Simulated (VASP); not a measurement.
Input:

```
MgSe
1.0
    3.89196     0.00000     0.00000
    0.00000     5.50406     0.00000
    0.00000     0.00000    30.68890
Mg Se
8 8
Direct
  0.00000   0.00000   0.27807
  0.50000   0.50000   0.34147
  0.00000   0.00000   0.40488
  0.50000   0.50000   0.46830
  0.00000   0.00000   0.53170
  0.50000   0.50000   0.59511
  0.00000   0.00000   0.65853
  0.50000   0.50000   0.72193
  0.50000   0.00000   0.34147
  0.00000   0.50000   0.27807
  0.50000   0.00000   0.46830
  0.00000   0.50000   0.40488
  0.50000   0.00000   0.59511
  0.00000   0.50000   0.53170
  0.50000   0.00000   0.72193
  0.00000   0.50000   0.65853
```

All values below come from PBE GGA, VASP's PBE PAW potentials (set 64) (plane waves; VASP). Numerical set-up: PREC = Normal, EDIFF = 1E-5, 400 eV cut-off, 5×4×1 Γ-centred mesh, Gaussian smearing of 0.050 eV, potentials Mg Se.

### Question
The ions are relaxed. Predict the relaxed structure.

### Answer

```
MgSe
1.0
    3.89196     0.00000     0.00000
    0.00000     5.50406     0.00000
    0.00000     0.00000    30.68890
Mg Se
8 8
Direct
  0.00000   0.00000   0.28810
  0.50000   0.50000   0.33309
  0.00000   0.00000   0.40929
  0.50000   0.50000   0.46501
  0.00000   0.00000   0.53499
  0.50000   0.50000   0.59071
  0.00000   0.00000   0.66691
  0.50000   0.50000   0.71190
  0.50000   0.00000   0.34300
  0.00000   0.50000   0.27446
  0.50000   0.00000   0.46968
  0.00000   0.50000   0.40350
  0.50000   0.00000   0.59650
  0.00000   0.50000   0.53032
  0.50000   0.00000   0.72554
  0.00000   0.50000   0.65700
```

### Question
How much energy does the relaxation gain?

### Answer
The energy (σ→0) changes by -27.3 meV/atom, in 10 ionic steps.

The cell is a thin slab with vacuum, built from MgSe (rock salt): (110) face.
